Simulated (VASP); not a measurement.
All values below come from PBEsol GGA, VASP's PBE PAW potentials (set 64) (plane waves; VASP).

Input for VASP

KPOINTS:
```
K-points
0
gamma
 6 6 6
```

### INCAR
```
# general
SYSTEM  = Sc3InN
PREC    = Accurate
ENCUT   = 520   # plane-wave cut-off (eV)
LREAL   = .False.   # projection in real space or not
LASPH   = .True.   # aspherical one-centre terms

# electronic loop
EDIFF   = 1E-6   # SCF stop (eV)
NELM    = 100
ALGO    = Normal
LMAXMIX = 4   # l cut-off of mixed one-centre charges

# smearing
ISMEAR  = 1
SIGMA   = 0.1   # width (eV)

# functional
GGA     = PS   # PBEsol

# ions
ISIF    = 2   # forces and stress, cell fixed

# output
LWAVE   = .False.
LCHARG  = .False.
```

### POSCAR
```
Sc3InN
4.464460
  1.0000000000   0.0000000000   0.0000000000
  0.0000000000   1.0000000000   0.0000000000
  0.0000000000   0.0000000000   1.0000000000
Sc In N
3 1 1
Direct
  0.5000000000   0.5000000000   0.0000000000
  0.0000000000   0.5000000000   0.5000000000
  0.5000000000   0.0000000000   0.5000000000
  0.0000000000   0.0000000000   0.0000000000
  0.5000000000   0.5000000000   0.5000000000
```

POTCAR, in this order: Sc_sv In_d N (PBE.64 set). Program: vasp_std.

What VASP printed:

**OSZICAR**
```
       N       E                     dE             d eps       ncg     rms          rms(c)
DAV:   1     0.943196428065E+03    0.94320E+03   -0.23224E+04  1200   0.201E+03
DAV:   2     0.728836842084E+02   -0.87031E+03   -0.86236E+03  1600   0.787E+02
DAV:   3    -0.366411404839E+02   -0.10952E+03   -0.10784E+03  2002   0.334E+02
DAV:   4    -0.443675012379E+02   -0.77264E+01   -0.76395E+01  1920   0.747E+01
DAV:   5    -0.446414476124E+02   -0.27395E+00   -0.27087E+00  1980   0.156E+01    0.183E+01
DAV:   6    -0.379271752813E+02    0.67143E+01   -0.41524E+01  1770   0.411E+01    0.739E+00
DAV:   7    -0.376056423312E+02    0.32153E+00   -0.24747E+00  1760   0.118E+01    0.382E+00
DAV:   8    -0.375095174323E+02    0.96125E-01   -0.47342E-01  1650   0.562E+00    0.878E-01
DAV:   9    -0.374991342485E+02    0.10383E-01   -0.63404E-02  1992   0.187E+00    0.499E-01
DAV:  10    -0.374977482173E+02    0.13860E-02   -0.75510E-03  1754   0.663E-01    0.172E-01
DAV:  11    -0.374977603655E+02   -0.12148E-04   -0.18806E-03  1912   0.293E-01    0.714E-02
DAV:  12    -0.374977282813E+02    0.32084E-04   -0.20990E-04  1880   0.104E-01    0.318E-02
DAV:  13    -0.374977260008E+02    0.22805E-05   -0.26838E-05  1680   0.427E-02    0.646E-03
DAV:  14    -0.374977257384E+02    0.26237E-06   -0.11101E-05  1476   0.177E-02    0.459E-03
DAV:  15    -0.374977253712E+02    0.36722E-06   -0.30426E-06  1326   0.110E-02
   1 F= -.37497725E+02 E0= -.37497417E+02  d E =-.924084E-03
```

### OUTCAR
```
------------------------ aborting loop because EDIFF is reached ----------------------------------------
  FORCE on cell =-STRESS in cart. coord.  units (eV):
  Direction    XX          YY          ZZ          XY          YZ          ZX
  --------------------------------------------------------------------------------------
  Total       -1.8033938     -1.8033938     -1.8033938      0.0000000     -0.0000000     -0.0000000
  in kB      -32.4709022    -32.4709022    -32.4709022      0.0000000     -0.0000000     -0.0000000
  external PRESSURE =     -32.4709022 kB  Pullay stress =       0.0000000 kB
  volume of cell :       88.98
      direct lattice vectors                 reciprocal lattice vectors
     4.464460000  0.000000000  0.000000000     0.223991255  0.000000000  0.000000000
     0.000000000  4.464460000  0.000000000     0.000000000  0.223991255  0.000000000
     0.000000000  0.000000000  4.464460000     0.000000000  0.000000000  0.223991255
  FREE ENERGIE OF THE ION-ELECTRON SYSTEM (eV)
  ---------------------------------------------------
  free  energy   TOTEN  =       -37.4977253712 eV

  energy  without entropy=      -37.4968012874  energy(sigma->0) =      -37.49741734
```
(Selected blocks of OUTCAR.)

OUTCAR:
```
 val. band max:        6.2644087397   @ k =   0.5000   0.1667   0.0000

 cond. band min:       6.2910351406   @ k =   0.3333   0.1667   0.0000


 Fermi energy:         6.2725823890

 k-point     1 :       0.0000    0.0000    0.0000
  band No.  band energies     occupation
      1     -43.0969      2.00000
      2     -42.9972      2.00000
      3     -42.9972      2.00000
      4     -22.0140      2.00000
      5     -22.0140      2.00000
      6     -22.0140      2.00000
      7     -21.7810      2.00000
      8     -21.7810      2.00000
      9     -21.7810      2.00000
     10     -21.6076      2.00000
     11     -21.6076      2.00000
     12     -21.6076      2.00000
     13      -8.5571      2.00000
     14      -7.7337      2.00000
     15      -7.7337      2.00000
     16      -7.7315      2.00000
     17      -7.7315      2.00000
     18      -7.7315      2.00000
     19      -0.9391      2.00000
     20       3.1983      2.00000
     21       3.1983      2.00000
     22       3.1983      2.00000
     23       5.3597      2.00000
     24       5.3597      2.00000
     25       5.6862      2.00000
     26       5.6862      2.00000
     27       5.6862      2.00000
     28       7.6879     -0.00000
     29       7.6879     -0.00000
     30       7.6879     -0.00000

 k-point     2 :       0.1667    0.0000    0.0000
  band No.  band energies     occupation
      1     -43.0910      2.00000
      2     -43.0031      2.00000
      3     -42.9972      2.00000
      4     -21.9988      2.00000
      5     -21.9988      2.00000
      6     -21.9937      2.00000
      7     -21.7862      2.00000
      8     -21.7862      2.00000
      9     -21.7832      2.00000
     10     -21.6414      2.00000
     11     -21.6184      2.00000
     12     -21.6184      2.00000
     13      -8.4485      2.00000
     14      -7.7309      2.00000
     15      -7.7303      2.00000
     16      -7.7287      2.00000
     17      -7.7287      2.00000
     18      -7.7237      2.00000
...
```

Unless said otherwise, spin-orbit coupling is left out, though it shifts the bands of the heavy elements here.

The structure comes from a computed database's Sc3InN entry (Pm-3m); how it stands against other phases isn't given here. The cell was not relaxed at this level. The run is one of a series of settings (GGA = PS against the base run), some of them coarse on purpose. The electron count is odd and the run is not spin-polarised, which forces a metal.
